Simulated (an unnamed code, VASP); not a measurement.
## Cross-check of Te2W between VASP and the unnamed code

Wanted: the spread between two codes on one cell, functional and k mesh. The structure shown is the end of the unnamed-code relaxation below.

Main program and level: unnamed code; plane waves, with VASP 6.6.1 beside it; PBEsol.

## 1. Starting point

The cell holds 3 atoms: 1 W and 2 Te. Cell: a = 3.495 Å, b = 3.495 Å, c = 31.000 Å, α = 90.0°, β = 90.0°, γ = 120.0°. Vacuum lies along c. The height across the vacuum is the one that the program set for its solve, not the one typed.

## 2. The unnamed code: relaxation, PBEsol

The unnamed code runs on its PAW soft_1 files.

This run makes the geometry at which the two programs are then compared.

The input, input.yaml:

```yaml
crystal:
  lattice:
    - [3.53, 0.0, 0.0]
    - [-1.765, 3.05707, 0.0]
    - [0.0, 0.0, 20.0]
  atoms:
    - { symbol: W, position: [0.333333, 0.666667, 0.5] }
    - { symbol: Te, position: [0.666667, 0.333333, 0.59] }
    - { symbol: Te, position: [0.666667, 0.333333, 0.41] }
  periodic: [true, true, false]
kpoints:
  mp_grid: { grid: [9, 9, 1] }
hamiltonian:
  xc: pbesol
  pseudopotentials: { kind: paw, paw: { folder: soft_1 }, xc_functional: pbe }
scf:
  occupations: { method: gaussian, width: 0.02 }
output:
  forces: true
  stress: true
  eigenvalues: true
  write_density: true
  write_potential: true
  elf: true
  volumetric_format: npy
relax:
  adjacent_minimum: "off"
  f_tol: 0.005
  max_steps: 80
  cell: { stress_2d_tol: 0.02 }
```

Command:

```
$ dft run input.yaml --threads 4 --pin off --max-ram 16384MiB --backend cpu --events-out ev --progress --plain --runs-dir out
```

Numbers of over 12 decimals in the logs are rounded to 6 here.

What it wrote:

```text
Warning: crystal.periodic: the lattice vector that does not repeat stood 0.000° off the slab's normal, 20.000 Å along it as the deck builds it. The run solves the slab on a vector along the normal, 31.000 Å long, with every atom where it was (on the deck's vector they left 16.40 Å outside them, and the widest stretch free of ions among them is 1.80 Å). A fractional position that the run reports is one of the run's ce [...]
Warning: the atoms were moved onto the symmetric positions of the space group found under crystal.symmetry.tolerance 1.0e-5 (fractional; no operation is sought that the atoms, as they stand in a round, miss by more than twice it, and no atom is moved by as much as it), and the run uses the moved positions. Before a round's move an operation carried an atom to 4.71e-6 Å from where it should land, the largest such dist [...]
[...]
SCF iter   6: F=-24060.970762 eV  HF=-24060.970762 eV  |F-HF|=1.93e-9  |Δ(HF+E_count)|=   2.64e-9  Δρ=7.21e-7  dr2=4.02e-9  ethr=1.99e-10  ⟨swp⟩=10.9  Hψ=2599  notcnv=0
SCF 3 converged in 6 iterations: F = -24060.970762 eV  dr2 = 4.02e-9
relax step   3: F+E_penalty+E_count = -24060.97076159 eV  Δ(F+E_penalty+E_count) = -7.609e-4 eV  max|allowed force component| = 5.964e-2 eV/Å  Δτ_max = 0.0052 Å  P = -0.085 N/m  Ω = 327.734 Å³  energy of the carried Pulay correction = +4.406e-4 eV  fix = [c, alpha, beta]  reactions: c -0.000 N/m  (6 SCF iters, dr2 threshold 3.00e-7 eV, accepted)
[...]
relax step   4: F+E_penalty+E_count = -24060.97097025 eV  Δ(F+E_penalty+E_count) = -2.087e-4 eV  max|allowed force component| = 6.827e-3 eV/Å  Δτ_max = 0.0055 Å  P = -0.021 N/m  Ω = 328.203 Å³  energy of the carried Pulay correction = +4.098e-4 eV  fix = [c, alpha, beta]  reactions: c -0.000 N/m  (6 SCF iters, dr2 threshold 2.22e-7 eV, accepted)
[...]
relax step   5: F+E_penalty+E_count = -24060.97099390 eV  Δ(F+E_penalty+E_count) = -2.365e-5 eV  max|allowed force component| = 1.060e-4 eV/Å  Δτ_max = 0.0009 Å  P = -0.002 N/m  Ω = 328.006 Å³  energy of the carried Pulay correction = +4.227e-4 eV  fix = [c, alpha, beta]  reactions: c -0.000 N/m  (5 SCF iters, dr2 threshold 2.91e-9 eV, accepted)
[...]
relax step   6: F+E_penalty+E_count = -24060.97057916 eV  Δ(F+E_penalty+E_count) = +4.147e-4 eV  max|allowed force component| = 2.652e-4 eV/Å  Δτ_max = 0.0000 Å  P = -0.003 N/m  Ω = 328.006 Å³  fix = [c, alpha, beta]  reactions: c -0.000 N/m  stress off target by 3.30e-3 N/m on what of the cell is left free  SCF on the basis re-selected at this cell (its energy is not comparable with the rows above)  (7 SCF iters)
basis re-selected at this cell: Δ(F+E_penalty+E_count) = +4.147e-4 eV, ΔP = -0.001 N/m vs the last step (what re-selecting the basis moved, of the pressure what is left beyond the Pulay correction that the steps carried, after the strain that the cell walked since its last selection, with what the two solves' SCF thresholds leave and, on support functions, any second-order correction that the steps lacked; it is no m [...]
SCF converged after 7 iterations
Free energy (F): -24060.970579 eV
Harris-Foulkes:  -24060.970579 eV  (|F-HF|=5.46e-11)
Internal energy: -24060.970579 eV  (E = F + TS)
E sigma→0 (E₀):  -24060.970579 eV
Fermi energy:    -4.143460 eV
--- Per-component energies (eV) ---
  E_band       = -1407.323028
  E_kinetic    = 769.809027
  E_local      = -110671.200735  (includes V_loc(G=0)·N_el)
  E_nonlocal   = 115.837681
  E_hartree    = 54886.987936
  E_xc         = -509.256164
  E_vxc        = -435.447981  (∫ρ·V_xc dr)
  E_paw        = -17640.504744  (= ΣΔE_a)
  E_vpaw       = -960.297003  (= ΣTr[D̂ρ^β])
  E_aug_tail   = 0.000315  (compensation charges beyond the density's cutoff)
  E_ewald      = 48986.384623
  E_core_change = 0.971480  (= ΣΔE_core)
  E_smearing   = -0.000000  (= −TS)
  E_closure    = -0.000000  (closes the sum)
  Σ components = -24060.970579   (vs F -24060.970579, Δ=0.00e0)
--- Forces (eV/Å), atoms counted from 1 ---
  atom   1  W      0.00000000    -0.00000000     0.00000000
  atom   2  Te    -0.00000000     0.00000000     0.00026518
  atom   3  Te     0.00000000     0.00000000    -0.00026518
  max |Σ_I F_I| component: 8.10e-17 eV/Å
--- 2D stress c σ (N/m, compression-positive) ---
       -0.003303      -0.000000       0.000000
        0.000000      -0.003303      -0.000000
        0.000000      -0.000000      -0.000000
  P = ½ c Tr σ = -0.0033 N/m
--- Band table (eV; the first three rows and the last of 12) ---
  k-point 0: bands = ["-78.5390", "-42.7909", "-42.7371", "-42.7371", "-41.2782", "-41.2782", "-41.2653", "-41.2653", "-41.2151", "-41.2151", "-41.2064", "-41.2002", "-41.2002", "-41.1971", "-17.9802", "-16.7806", "-10.5011", "-6.8470", "-6.5366", "-6.5366", "-5.5875", "-5.5875", "-5.3711", "-1.4823 (-1.4823°)", "-1.4823 (-1.4823°)", "-1.1917", "-1.1917", "-0.6962"]
  k-point 1: bands = ["-78.5386", "-42.7934", "-42.7492", "-42.7408", "-41.2756", "-41.2755", "-41.2667", "-41.2637", "-41.2154", "-41.2128", "-41.2068", "-41.2000", "-41.1989", "-41.1957", "-17.7912", "-16.6576", "-10.2856", "-7.0884", "-7.0093", "-6.3801", "-5.8469", "-5.6209", "-5.3821", "-2.1391", "-2.0551", "-1.5554 (-1.5554°)", "-1.2832", "-0.3626"]
  k-point 2: bands = ["-78.5374", "-42.7996", "-42.7801", "-42.7503", "-41.2706", "-41.2702", "-41.2686", "-41.2593", "-41.2161", "-41.2110", "-41.2058", "-41.1958", "-41.1958", "-41.1918", "-17.2548", "-16.3104", "-9.7133", "-8.1298", "-7.7377", "-6.3905", "-6.0460", "-5.9665", "-5.6048", "-3.0571", "-2.3166", "-2.2327", "-0.9371", "0.1135"]
  k-point 11: bands = ["-78.5345", "-42.8209", "-42.8143", "-42.8062", "-41.2658", "-41.2644", "-41.2620", "-41.2501", "-41.2220", "-41.2218", "-41.1879", "-41.1856", "-41.1833", "-41.1798", "-15.3218", "-15.1142", "-9.8729", "-9.6452", "-8.9504", "-8.0510", "-7.9533", "-6.6767", "-4.7463", "-3.5406", "-2.7037", "-1.7433", "-0.5103", "-0.0286"]
  ° read free of the cell's end (the report's vacuum.weakly_bound_levels)
--- Relaxed structure (5 steps of the walk, 5 accepted, 1 SCFs on fresh bases) ---
  F+E_penalty+E_count = -24060.97057916 eV   max|allowed force component| = 2.652e-4 eV/Å   (the final SCF, on the basis selected at the relaxed cell)
  cell:  # Å, volume = 328.0060 Å³
    - [3.495382, 0, 0]
    - [-1.747691, 3.027090, 0]
    - [0, 0, 31.0]
  atoms:
    - { symbol: W, position: [0.333333, 0.666667, 0.322581] }
    - { symbol: Te, position: [0.666667, 0.333333, 0.380992] }
    - { symbol: Te, position: [0.666667, 0.333333, 0.264169] }
```

Wall time 23 s (4 threads of Arm Neoverse V2, shared host); peak memory 0.63 GiB.

Reading the cycles: dr2 is the Hartree energy of the density residual (eV), the measure of convergence; HF is the Harris–Foulkes estimate of the energy, which meets the free energy F at convergence.

## 3. VASP: single point, PBEsol

The same cell, functional, mesh and smearing now go to VASP, with its own data sets.

Lines of VASP's logs that name or quote its potential files are left out.

The input, INCAR:

```
SYSTEM = Te2W
PREC = Accurate
ENCUT = 520
EDIFF = 1E-06
NELM = 120
ISMEAR = 0
SIGMA = 0.02
LREAL = .FALSE.
ALGO = Normal
GGA = PS
NBANDS = 15
LASPH = .TRUE.
LORBIT = 11
LWAVE = .FALSE.
LCHARG = .FALSE.
ISIF = 2
LDIPOL = .TRUE.
IDIPOL = 3
DIPOL = 0.5 0.5 0.323
LVHAR = .TRUE.
GGA_COMPAT = .FALSE.
EFERMI = MIDGAP
NELMDL = -8
KPAR = 2
```

The input, POSCAR:

```
Te2W
1.0
    3.4953824716      0.0000000000      0.0000000000
   -1.7476912358      3.0270900164      0.0000000000
    0.0000000000      0.0000000000     31.0000000000
W Te
1 2
Direct
    0.3333333333      0.6666666667      0.3225806452
    0.6666666667      0.3333333333      0.3809922086
    0.6666666667      0.3333333333      0.2641690817
```

The input, KPOINTS:

```
Automatic mesh
0
Gamma
9 9 1
0 0 0
```

Potentials, in the order of the species: W and Te (PBE family, release 64).

Command:

```
$ mpirun -np 2 vasp_std
```

What it wrote:

```text
[banner, memory and clock lines left out]
running    2 mpi-ranks, on    1 nodes
 distrk:  each k-point on    1 cores,    2 groups
 distr:  one band on    1 cores,    1 groups

 POSCAR found type information on POSCAR W Te
 POSCAR found :  2 types and       3 ions
|                                                                             |
|               ----> ADVICE to this user running VASP <----                  |
|                                                                             |
|     You enforced a specific xc type in the INCAR file but a different       |
|     [... a line on the potential file left out ...]
|     I HOPE YOU KNOW WHAT YOU ARE DOING!                                     |
|                                                                             |

 LDA part: xc-table for (Slater+PW92), standard interpolation
 POSCAR, INCAR and KPOINTS ok, starting setup
 FFT: planning ... GRIDC
 FFT: planning ... GRID_SOFT
 FFT: planning ... GRID
 WAVECAR not read
 entering main loop
       N       E                     dE             d eps       ncg     rms          rms(c)
DAV:   1     0.121204562329E+03    0.12120E+03   -0.52042E+03   360   0.817E+02
DAV:   2    -0.678121701892E+01   -0.12799E+03   -0.11677E+03   604   0.140E+02
DAV:   3    -0.213726663500E+02   -0.14591E+02   -0.14409E+02   493   0.586E+01
DAV:   4    -0.218600471138E+02   -0.48738E+00   -0.48476E+00   497   0.134E+01
DAV:   5    -0.218739153955E+02   -0.13868E-01   -0.13867E-01   545   0.227E+00
DAV:   6    -0.218741112171E+02   -0.19582E-03   -0.19582E-03   506   0.221E-01
DAV:   7    -0.218741190156E+02   -0.77985E-05   -0.77985E-05   573   0.363E-02
DAV:   8    -0.218741191659E+02   -0.15030E-06   -0.15027E-06   432   0.400E-03    0.205E+01
DAV:   9    -0.213132305070E+02    0.56089E+00   -0.15425E+00   500   0.740E+00    0.935E+00
DAV:  10    -0.212016889620E+02    0.11154E+00   -0.11230E+00   451   0.686E+00    0.401E+00
DAV:  11    -0.210973094607E+02    0.10438E+00   -0.21238E-01   437   0.347E+00    0.928E-01
DAV:  12    -0.210953084752E+02    0.20010E-02   -0.56234E-02   479   0.137E+00    0.435E-01
DAV:  13    -0.210938752160E+02    0.14333E-02   -0.43186E-03   458   0.461E-01    0.191E-01
DAV:  14    -0.210936191051E+02    0.25611E-03   -0.10040E-03   465   0.183E-01    0.117E-01
DAV:  15    -0.210937155047E+02   -0.96400E-04   -0.32225E-04   465   0.112E-01    0.783E-02
DAV:  16    -0.210938086205E+02   -0.93116E-04   -0.23609E-04   444   0.748E-02    0.202E-02
DAV:  17    -0.210939349639E+02   -0.12634E-03   -0.58318E-05   409   0.349E-02    0.138E-02
DAV:  18    -0.210941501818E+02   -0.21522E-03   -0.23922E-05   381   0.262E-02    0.157E-02
DAV:  19    -0.210942722815E+02   -0.12210E-03   -0.80916E-06   409   0.157E-02    0.856E-03
DAV:  20    -0.210943365538E+02   -0.64272E-04   -0.28083E-06   420   0.735E-03    0.256E-03
DAV:  21    -0.210943514715E+02   -0.14918E-04   -0.52290E-07   370   0.372E-03    0.280E-03
DAV:  22    -0.210943614098E+02   -0.99383E-05   -0.37202E-07   344   0.244E-03    0.320E-03
DAV:  23    -0.210943621209E+02   -0.71106E-06   -0.20441E-08   383   0.817E-04
   1 F= -.21094362E+02 E0= -.21094362E+02  d E =0.000000E+00
```

Hardware: 2 MPI ranks of AMD EPYC 9B45 (Zen 5), shared host.

From OUTCAR (step 3):

```text
ion  position               nearest neighbor table
   1  0.333  0.667  0.323-   2 2.71   2 2.71   2 2.71   3 2.71   3 2.71   3 2.71
   2  0.667  0.333  0.381-   1 2.71   1 2.71   1 2.71   3 3.62
   3  0.667  0.333  0.264-   1 2.71   1 2.71   1 2.71   2 3.62

  LATTYP: Found a hexagonal cell.
 ALAT       =     3.4953824716
 C/A-ratio  =     8.8688434676

 Subroutine GETGRP returns: Found 12 space group operations
 (whereof  6 operations were pure point group operations)

The static configuration has the point symmetry C_3v.
 The point group associated with its full space group is D_3h.

 Found     12 irreducible k-points:

   k-points           NKPTS =     12   k-points in BZ     NKDIM =     12   number of bands    NBANDS=     15

   dimension x,y,z NGX =    28 NGY =   28 NGZ =  240
   dimension x,y,z NGXF=    56 NGYF=   56 NGZF=  480

   ENCUT  =  520.0 eV  38.22 Ry    6.18 a.u.   6.50  6.50 57.64*2*pi/ulx,y,z

   NELECT =      18.0000    total number of electrons

 k-points in reciprocal lattice and weights: Automatic mesh
   0.00000000  0.00000000  0.00000000       0.012
   0.11111111 -0.00000000  0.00000000       0.074
   0.22222222 -0.00000000  0.00000000       0.074
   0.33333333 -0.00000000  0.00000000       0.074
   0.44444444 -0.00000000  0.00000000       0.074
   0.11111111  0.11111111  0.00000000       0.074
   0.22222222  0.11111111  0.00000000       0.148
   0.33333333  0.11111111  0.00000000       0.148
   0.44444444  0.11111111  0.00000000       0.074
   0.22222222  0.22222222  0.00000000       0.074
   0.33333333  0.22222222  0.00000000       0.148
   0.33333333  0.33333333  0.00000000       0.025

 dipolmoment           0.000000      0.000000     -0.000002 electrons x Angstroem

 average (electrostatic) potential at core
       1 -47.2698       2 -96.0116       3 -96.0116

 E-fermi :  -1.4729

 k-point     1 :       0.0000    0.0000    0.0000
  band No.  band energies     occupation
    ...
      5      -3.8650      2.00000
      6      -3.8650      2.00000
      7      -2.9161      2.00000
      8      -2.9161      2.00000
      9      -2.6974      2.00000
     10       1.2154      0.00000
     11       1.2154      0.00000
     12       1.5029      0.00000
     13       1.5029      0.00000
     14       1.9880      0.00000
    ...

 k-point     2 :       0.1111   -0.0000    0.0000
  band No.  band energies     occupation
    ...
      5      -4.3342      2.00000
      6      -3.7080      2.00000
      7      -3.1740      2.00000
      8      -2.9410      2.00000
      9      -2.7084      2.00000
     10       0.5498      0.00000
     11       0.6324      0.00000
     12       1.1362      0.00000
     13       1.4098      0.00000
     14       2.3146      0.00000
    ...

 k-point     3 :       0.2222   -0.0000    0.0000
  band No.  band energies     occupation
    ...
      5      -5.0536      2.00000
      6      -3.7157      2.00000
      7      -3.3539      2.00000
      8      -3.2925      2.00000
      9      -2.9304      2.00000
     10      -0.3776      0.00000
     11       0.3563      0.00000
     12       0.4515      0.00000
     13       1.7469      0.00000
     14       2.7931      0.00000
    ...

  Total       -0.1564690     -0.1564690     -0.1659051      0.0000000     -0.0000000      0.0000000
  in kB       -0.7642883     -0.7642883     -0.8103799      0.0000000     -0.0000000      0.0000000
  external PRESSURE =      -0.7796522 kB  Pullay stress =       0.0000000 kB

  energy-cutoff  :      520.00
  volume of cell :      328.01
      direct lattice vectors                 reciprocal lattice vectors
     3.495382472  0.000000000  0.000000000     0.286091725  0.165175134  0.000000000
    -1.747691236  3.027090016  0.000000000     0.000000000  0.330350269  0.000000000
     0.000000000  0.000000000 31.000000000     0.000000000  0.000000000  0.032258065

 POSITION                                       TOTAL-FORCE (eV/Angst)
 -----------------------------------------------------------------------------------
     -0.00000      2.01806     10.00000         0.000000      0.000000      0.000000
      1.74769      1.00903     11.81076         0.000000     -0.000000     -0.042856
      1.74769      1.00903      8.18924        -0.000000     -0.000000      0.042856
 -----------------------------------------------------------------------------------
    total drift:                                0.000000     -0.000000     -0.000025

  FREE ENERGIE OF THE ION-ELECTRON SYSTEM (eV)
  ---------------------------------------------------
  free  energy   TOTEN  =       -21.0943621209 eV

  energy  without entropy=      -21.0943621209  energy(sigma->0) =      -21.09436212

 vacuum level on the upper side and lower side of the slab         2.690         2.690

 total charge
# of ion       s       p       d       tot
------------------------------------------
    1        0.512   0.533   4.199   5.244
    2        1.381   2.001   0.069   3.451
    3        1.381   2.001   0.069   3.451
--------------------------------------------------
tot          3.274   4.535   4.337  12.146

[... 3 further parts left out ...]
```

The run ends at a pressure of -0.08 GPa, with forces up to 0.043 eV/Å.

## 4. Side by side

Known differences besides the potentials themselves: the unnamed code cuts the interaction across the vacuum, VASP repeats the sheet with a dipole correction (LDIPOL); the data sets hold 46 valence electrons in the unnamed code (on its PAW soft_1 files) and 18 in VASP; the unnamed code makes its cores anew for this functional, VASP keeps those of its PBE data sets; the unnamed code takes its cutoff from its data sets, VASP runs at 520 eV. Total energies have different zeros and are not compared.

The two programs side by side:

| quantity | unnamed code | VASP | difference |
| --- | --- | --- | --- |
| gap on the k mesh (eV) | 1.206 | 1.196 | +0.010 |

Forces (eV/Å; atoms numbered as in POSCAR):

| atom | unnamed code x, y, z | VASP x, y, z |
| --- | --- | --- |
| W1 | 0.000, 0.000, 0.000 | 0.000, 0.000, 0.000 |
| Te2 | 0.000, 0.000, 0.000 | 0.000, 0.000, -0.043 |
| Te3 | 0.000, 0.000, 0.000 | 0.000, 0.000, 0.043 |

The forces differ by 20 meV/Å r.m.s., where the r.m.s. force is 0.000 eV/Å in the unnamed code and 0.020 eV/Å in VASP: the atoms lie near their places of rest in the unnamed code, so a percentage would say little (all taken over all components). A gap on the mesh is an upper bound, since the band edges may lie between its points; neither run holds spin-orbit coupling, which can move the band edges of a compound of W. Where the cell holds vacuum, a pressure given here is an average over it and none of the material.

## 5. What the set-up changes

Further runs change the set-up of one program: the unnamed code's method, potentials or start, or VASP's data sets, cutoff or form of LDA. The table gives the unnamed code less VASP for each quantity, since a change that brings one quantity closer may part another.

| run | r.m.s. force difference (meV/Å) | gap on the k mesh (eV) |
| --- | --- | --- |
| as above | 20 | 0.010 |
| VASP with the data sets W and Te_sv_GW | 28 | 0.0054 |

## 6. Summary of results

```
r.m.s. force difference (single point, PBEsol) : 20 meV/Å
```

In words: The r.m.s. force difference is 20 meV/Å (single point, PBEsol), beyond the 12 meV/Å picked in this series as the mark of a large difference. The data sets hold unlike numbers of valence electrons (46 in the unnamed code and 18 in VASP), so part of the differences may come from the potentials. Single point, PBEsol, VASP with the data sets W and Te_sv_GW: r.m.s. force difference goes from 20 to 28 meV/Å; the difference in gap on the k mesh goes from 0.010 to 0.0054 eV. Such differences can come from data sets, numerical settings and the points named under the comparisons, not from the functional's error against experiment.

[Lines on the potential files, build, host, timing and source positions are cut from VASP's logs without a mark.]

[Logs are printed without paths, hosts, clocks, repeated set-up lines and the standing remarks that a program may print on its own settings, such as how far it seeks lower states.]

[Hosts, paths, dates, database ids (printed as entryN), source tags and the programs' standing remarks are cut or masked in the printed files.]

[VASP runs that did not converge can be left out without a line of their own.]
